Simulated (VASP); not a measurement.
Computed with PBEsol GGA, VASP's PBE PAW potentials (set 64) (plane waves; VASP 6.6.1).

A VASP calculation is set up with these files.

KPOINTS:
```
Automatic mesh
0
gamma
7 7 5
0 0 0
```

INCAR:
```
EDIFFG = -0.005   ! ionic stop
ISIF = 4   ! ions and shape, fixed volume
LREAL = .FALSE.   ! projection in real space or not
EDIFF = 1E-6   ! SCF stop (eV)
NELM = 100
ISMEAR = 0   ! Gaussian
LASPH = .TRUE.
LWAVE = .FALSE.
LCHARG = .FALSE.
ENCUT = 620
LMAXMIX = 4   ! l cut-off of mixed one-centre charges
IBRION = 2   ! conjugate gradients
PREC = Accurate
SYSTEM = SnO
NSW = 40
SIGMA = 0.05
GGA = PS   ! PBEsol
ALGO = Normal   ! blocked Davidson
```

### POSCAR
```
SnO
1.0
  3.8836157635   0.0000000000   0.0000000000
  0.0000000000   3.8836157635   0.0000000000
  0.0000000000   0.0000000000   4.8294456508
Sn O
2 2
Direct
  0.5000000000   0.0000000000   0.7563732526
  0.0000000000   0.5000000000   0.2436267474
  0.5000000000   0.5000000000   0.0000000000
  0.0000000000   0.0000000000   0.0000000000
```

POTCAR, in this order: Sn_d O (PBE.64 set). Program: vasp_std.

The run wrote:

File OSZICAR:
```
       N       E                     dE             d eps       ncg     rms          rms(c)
DAV:   1     0.419404497548E+03    0.41940E+03   -0.22809E+04  1448   0.279E+03
DAV:   2     0.349643454698E+02   -0.38444E+03   -0.37926E+03  1520   0.618E+02
DAV:   3    -0.249677815457E+02   -0.59932E+02   -0.58764E+02  1784   0.201E+02
DAV:   4    -0.274104812650E+02   -0.24427E+01   -0.24399E+01  1600   0.450E+01
DAV:   5    -0.274815302143E+02   -0.71049E-01   -0.71031E-01  1952   0.786E+00    0.107E+01
DAV:   6    -0.242656310236E+02    0.32159E+01   -0.23635E+01  2456   0.522E+01    0.487E+00
DAV:   7    -0.241914765481E+02    0.74154E-01   -0.23033E+00  1720   0.966E+00    0.249E+00
DAV:   8    -0.241781034139E+02    0.13373E-01   -0.58619E-01  1992   0.505E+00    0.101E+00
DAV:   9    -0.241543052434E+02    0.23798E-01   -0.15618E-01  2208   0.351E+00    0.249E-01
DAV:  10    -0.241564015655E+02   -0.20963E-02   -0.17320E-02  2136   0.117E+00    0.212E-01
DAV:  11    -0.241553937551E+02    0.10078E-02   -0.57314E-03  2288   0.647E-01    0.256E-02
DAV:  12    -0.241554459498E+02   -0.52195E-04   -0.49071E-04  1504   0.141E-01    0.311E-02
DAV:  13    -0.241554430656E+02    0.28842E-05   -0.24401E-05  2056   0.410E-02    0.420E-03
DAV:  14    -0.241554428191E+02    0.24652E-06   -0.93452E-07  1144   0.942E-03
   1 F= -.24155443E+02 E0= -.24155443E+02  d E =-.241554E+02
       N       E                     dE             d eps       ncg     rms          rms(c)
DAV:   1    -0.241529733577E+02    0.24697E-02   -0.12325E+01  1736   0.222E+01    0.885E-01
DAV:   2    -0.241909509942E+02   -0.37978E-01   -0.41766E-01  2096   0.553E+00    0.342E-01
DAV:   3    -0.241897126086E+02    0.12384E-02   -0.58034E-03  1816   0.875E-01    0.227E-01
DAV:   4    -0.241889534192E+02    0.75919E-03   -0.15828E-03  2096   0.722E-01    0.445E-02
DAV:   5    -0.241889798242E+02   -0.26405E-04   -0.46255E-04  1800   0.212E-01    0.155E-02
DAV:   6    -0.241889792594E+02    0.56477E-06   -0.33311E-05  2008   0.799E-02    0.801E-03
DAV:   7    -0.241889797330E+02   -0.47364E-06   -0.26369E-06  1304   0.168E-02
   2 F= -.24188980E+02 E0= -.24188980E+02  d E =-.335369E-01
       N       E                     dE             d eps       ncg     rms          rms(c)
DAV:   1    -0.241874532051E+02    0.15261E-02   -0.15766E+00  1736   0.783E+00    0.303E-01
DAV:   2    -0.241919055401E+02   -0.44523E-02   -0.49525E-02  2152   0.203E+00    0.119E-01
DAV:   3    -0.241917371108E+02    0.16843E-03   -0.59251E-04  1800   0.294E-01    0.770E-02
DAV:   4    -0.241916494347E+02    0.87676E-04   -0.17980E-04  2096   0.249E-01    0.163E-02
DAV:   5    -0.241916522440E+02   -0.28094E-05   -0.58958E-05  1848   0.776E-02    0.655E-03
DAV:   6    -0.241916517686E+02    0.47543E-06   -0.50387E-06  1656   0.336E-02
   3 F= -.24191652E+02 E0= -.24191652E+02  d E =-.362089E-01
       N       E                     dE             d eps       ncg     rms          rms(c)
DAV:   1    -0.242194242907E+02   -0.27772E-01   -0.11708E+00  1560   0.914E+00    0.921E-01
DAV:   2    -0.242061490768E+02    0.13275E-01   -0.49364E-02  1840   0.313E+00    0.561E-01
DAV:   3    -0.241983043300E+02    0.78447E-02   -0.88495E-03  1992   0.131E+00    0.121E-01
DAV:   4    -0.241981352443E+02    0.16909E-03   -0.16396E-03  2072   0.381E-01    0.413E-02
DAV:   5    -0.241981295281E+02    0.57162E-05   -0.21869E-04  1736   0.136E-01    0.717E-03
DAV:   6    -0.241981282562E+02    0.12719E-05   -0.15250E-05  1784   0.417E-02    0.399E-03
DAV:   7    -0.241981283968E+02   -0.14062E-06   -0.15028E-06  1184   0.113E-02
   4 F= -.24198128E+02 E0= -.24198128E+02  d E =-.647663E-02
       N       E                     dE             d eps       ncg     rms          rms(c)
DAV:   1    -0.242456805049E+02   -0.47552E-01   -0.23817E+00  1584   0.130E+01    0.131E+00
DAV:   2    -0.242183456691E+02    0.27335E-01   -0.97601E-02  1840   0.432E+00    0.800E-01
DAV:   3    -0.242023550440E+02    0.15991E-01   -0.18669E-02  2016   0.180E+00    0.168E-01
DAV:   4    -0.242020467498E+02    0.30829E-03   -0.31783E-03  2056   0.532E-01    0.579E-02
DAV:   5    -0.242020329053E+02    0.13845E-04   -0.38560E-04  1728   0.183E-01    0.871E-03
DAV:   6    -0.242020316369E+02    0.12683E-05   -0.24990E-05  1792   0.542E-02    0.561E-03
DAV:   7    -0.242020318423E+02   -0.20538E-06   -0.24397E-06  1288   0.141E-02
   5 F= -.24202032E+02 E0= -.24202032E+02  d E =-.103801E-01
       N       E                     dE             d eps       ncg     rms          rms(c)
DAV:   1    -0.242024836327E+02   -0.45200E-03   -0.22748E-02  1584   0.128E+00    0.129E-01
DAV:   2    -0.242022235860E+02    0.26005E-03   -0.94463E-04  2008   0.466E-01    0.784E-02
DAV:   3    -0.242020704438E+02    0.15314E-03   -0.17280E-04  2024   0.200E-01    0.167E-02
DAV:   4    -0.242020682309E+02    0.22129E-05   -0.41078E-05  2112   0.541E-02    0.581E-03
DAV:   5    -0.242020679146E+02    0.31625E-06   -0.52361E-06  1552   0.192E-02
   6 F= -.24202068E+02 E0= -.24202068E+02  d E =-.104161E-01
       N       E                     dE             d eps       ncg     rms          rms(c)
DAV:   1    -0.242021207451E+02   -0.52514E-04   -0.30199E-03  1568   0.466E-01    0.467E-02
DAV:   2    -0.242020862052E+02    0.34540E-04   -0.12527E-04  2080   0.171E-01    0.285E-02
DAV:   3    -0.242020661679E+02    0.20037E-04   -0.21581E-05  1864   0.732E-02    0.628E-03
DAV:   4    -0.242020658522E+02    0.31571E-06   -0.62300E-06  1776   0.204E-02
   7 F= -.24202066E+02 E0= -.24202066E+02  d E =-.104141E-01
       N       E                     dE             d eps       ncg     rms          rms(c)
DAV:   1    -0.242020604670E+02    0.57009E-05   -0.43758E-03  1720   0.410E-01    0.138E-02
DAV:   2    -0.242020717024E+02   -0.11235E-04   -0.12303E-04  2208   0.983E-02    0.505E-03
DAV:   3    -0.242020712693E+02    0.43316E-06   -0.11172E-06   952   0.126E-02
   8 F= -.24202071E+02 E0= -.24202071E+02  d E =-.541707E-05
```

OUTCAR:
```
------------------------ aborting loop because EDIFF is reached ----------------------------------------
  FORCE on cell =-STRESS in cart. coord.  units (eV):
  Direction    XX          YY          ZZ          XY          YZ          ZX
  --------------------------------------------------------------------------------------
  Total       -0.7195044     -0.7195044     -0.7458165      0.0000000      0.0000000      0.0000000
  in kB      -15.8261130    -15.8261130    -16.4048702      0.0000000      0.0000000      0.0000000
  external PRESSURE =     -16.0190321 kB  Pullay stress =       0.0000000 kB
  volume of cell :       72.84
      direct lattice vectors                 reciprocal lattice vectors
     3.828681571  0.000000000  0.000000000     0.261186516  0.000000000  0.000000000
     0.000000000  3.828681571 -0.000000000     0.000000000  0.261186516 -0.000000000
     0.000000000  0.000000000  4.969026326     0.000000000  0.000000000  0.201246670
 POSITION                                       TOTAL-FORCE (eV/Angst)
 -----------------------------------------------------------------------------------
      1.91434      0.00000      3.81246        -0.000000      0.000000      0.004695
      0.00000      1.91434      1.15657         0.000000     -0.000000     -0.004695
      1.91434      1.91434      0.00000         0.000000     -0.000000      0.000000
      0.00000      0.00000      0.00000         0.000000      0.000000      0.000000
 -----------------------------------------------------------------------------------
    total drift:                                0.000000     -0.000000      0.000000
  FREE ENERGIE OF THE ION-ELECTRON SYSTEM (eV)
  ---------------------------------------------------
  free  energy   TOTEN  =       -24.2020712693 eV

  energy  without entropy=      -24.2020712693  energy(sigma->0) =      -24.20207127

 reached required accuracy - stopping structural energy minimisation
```
(Selected blocks of OUTCAR.)

File CONTCAR:
```
SnO
   1.00000000000000
     3.8286815713470403    0.0000000000000000    0.0000000000000000
     0.0000000000000000    3.8286815713470403   -0.0000000000000000
     0.0000000000000000    0.0000000000000000    4.9690263258054248
  Sn              O
     2     2
Direct
     0.5000000000000000    0.0000000000000000    0.7672446989106348
     0.0000000000000000    0.5000000000000000    0.2327553010893651
     0.5000000000000000    0.5000000000000000    0.0000000000000000
     0.0000000000000000    0.0000000000000000    0.0000000000000000
```

Without a dispersion term in the relaxation, distances and binding between the weakly bound layers, chains or molecules are unreliable, and so is what depends on them.

The compound is SnO in the litharge structure. This cell is one point of a volume scan, at 1.06 of the reference volume. Symmetry was kept, so distortions that lower it aren't found.
